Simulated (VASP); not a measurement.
Level of theory: PBE GGA, VASP's PBE PAW potentials (set 64) (plane waves; VASP 6.6.1).

VASP input:

### KPOINTS
```
Regular mesh
0
Gamma
 7 5 1
```

File POSCAR:
```
LiF(110) slab
1
    2.8687572104    -0.0000000000    -0.0000000000
   -0.0000000000     4.0570358214     0.0000000000
    0.0000000000     0.0000000000    29.4444176738
Li F
10 10
Direct
  0.0000000000   0.0000000000   0.2807830000
  0.5000000000   0.5000000000   0.3294980000
  0.0000000000   0.0000000000   0.3782130000
  0.5000000000   0.5000000000   0.4269280000
  0.0000000000   0.0000000000   0.4756430000
  0.5000000000   0.5000000000   0.5243570000
  0.0000000000   0.0000000000   0.5730720000
  0.5000000000   0.5000000000   0.6217870000
  0.0000000000   0.0000000000   0.6705020000
  0.5000000000   0.5000000000   0.7192170000
  0.5000000000   0.0000000000   0.3294980000
  0.0000000000   0.5000000000   0.2807830000
  0.5000000000   0.0000000000   0.4269280000
  0.0000000000   0.5000000000   0.3782130000
  0.5000000000   0.0000000000   0.5243570000
  0.0000000000   0.5000000000   0.4756430000
  0.5000000000   0.0000000000   0.6217870000
  0.0000000000   0.5000000000   0.5730720000
  0.5000000000   0.0000000000   0.7192170000
  0.0000000000   0.5000000000   0.6705020000
```

INCAR:
```
DIPOL=0.5 0.5 0.5
NSW=50   ! most ionic steps
PREC=Normal
ENCUT=450   ! plane-wave cut-off (eV)
ALGO=Normal   ! blocked Davidson
EDIFF=1E-5
NELMIN=4
LDIPOL=.TRUE.
EDIFFG=-0.03
IBRION=2   ! conjugate gradients
SIGMA=0.05   ! width (eV)
SYSTEM=LiF(110) slab
LCHARG=.FALSE.
ISIF=2   ! forces and stress, cell fixed
GGA=PE
IDIPOL=3
LREAL=Auto   ! projection in real space or not
NELM=100   ! most electronic steps
ISMEAR=0
LWAVE=.TRUE.
LASPH=.TRUE.   ! aspherical one-centre terms
```

POTCAR, in this order: Li_sv F (PBE.64 set). Program: vasp_std.

At this cut-off the stress carries a Pulay error, which pulls relaxed volumes low.

What does the run give for the energy per atom (σ→0), band gap (on the k-mesh)?

The energy per atom (σ→0) is -460.5 kJ/mol of atoms. The band gap (on the k-mesh) is 6.12 eV.

OSZICAR:
```
...
DAV:   6    -0.954458071397E+02    0.76796E-05   -0.66079E-05  1560   0.563E-02
   9 F= -.95445807E+02 E0= -.95445807E+02  d E =-.277830E-02
       N       E                     dE             d eps       ncg     rms          rms(c)
DAV:   1    -0.954454475471E+02    0.36727E-03   -0.63772E-01  1464   0.390E+00    0.772E-02
DAV:   2    -0.954464664683E+02   -0.10189E-02   -0.10632E-02  1669   0.461E-01    0.356E-02
DAV:   3    -0.954465133142E+02   -0.46846E-04   -0.66749E-04  2305   0.929E-02    0.195E-02
DAV:   4    -0.954465101472E+02    0.31669E-05   -0.32253E-05  1378   0.346E-02
  10 F= -.95446510E+02 E0= -.95446510E+02  d E =-.703008E-03
```

The cell is a thin slab with vacuum, built from LiF (rock salt): (110) face.
